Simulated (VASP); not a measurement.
Al6Ir:

```
Al Ir
1.0
    -3.31476    3.31476    3.27454
     3.31476   -3.31476    3.27454
     3.31476    3.31476   -3.27454
Al Ir
6 1
Direct
  0.71288 0.71288 0.00000
  0.28712 0.28712 0.00000
  0.70988 0.00000 0.70988
  0.29012 0.00000 0.29012
  0.00000 0.70988 0.70988
  0.00000 0.29012 0.29012
  0.00000 0.00000 0.00000
```

The cell was built by a generator and needn't be a form met in nature.

| Item | Value |
| --- | --- |
| Program | VASP 6.6.1 |
| Task | relaxation of cell and atoms |
| Functional | PBE |
| Potentials or basis | VASP PAW PBE potentials, release 64 (Al, Ir) |
| Cutoff | 520 eV |
| k mesh | 4 × 4 × 4 |
| Occupations | gaussian, width 0.15 eV |
| Spin | no spin polarisation |

At the start: pressure 55.5 GPa; volume 20.56 Å³/atom.

Where does the relaxation end?

Over 11 steps the energy falls by 2258.2 meV/atom and the volume is 25.74 Å³/atom (+25.2 %); space group Im-3m (No. 229, to 0.05 Å).

The path:
| step | energy change (eV) | largest force (eV/Å) | pressure (GPa) | volume (Å³) |
| --- | --- | --- | --- | --- |
| 1 | 0.0000 | 17.8733 | 55.51 | 143.92 |
| 2 | 23.0163 | 36.7475 | 13.12 | 348.95 |
| 3 | -13.0018 | 6.4537 | -3.91 | 200.92 |
| 4 | -14.5550 | 4.7079 | -2.96 | 189.45 |
| 5 | -15.5738 | 0.6877 | 5.16 | 167.26 |
| 6 | -15.6526 | 1.7199 | 2.47 | 172.57 |
| 7 | -15.6576 | 1.5282 | 3.03 | 171.67 |
| 8 | -15.8029 | 0.2040 | -0.72 | 181.92 |
| 9 | -15.8066 | 0.0887 | 0.11 | 180.10 |
| 10 | -15.8067 | 0.0810 | -0.10 | 180.42 |
| 11 | -15.8071 | 0.0394 | 0.05 | 180.21 |

Final structure:
```
Al Ir
1.0
    -3.55776    3.55776    3.55922
     3.55776   -3.55776    3.55922
     3.55776    3.55776   -3.55922
Al Ir
6 1
Direct
  0.67093 0.67093 0.00000
  0.32907 0.32907 0.00000
  0.67083 0.00000 0.67083
  0.32917 0.00000 0.32917
  0.00000 0.67083 0.67083
  0.00000 0.32917 0.32917
  0.00000 0.00000 0.00000
```

Caveat: the volume moved by over 15 % at a fixed basis, so the end points are rough; the relaxation stopped at a loose force limit of 0.08 eV/Å, so its end isn't a converged minimum.

Timing: the PBE cell relaxation behind this (7 atoms in its input) took 95 s of wall time on one MPI rank of Intel Xeon Platinum 8488C (Sapphire Rapids). Launch command: `mpirun -np 1 vasp_std > vasp.out`. The host was shared, so the time is rough.
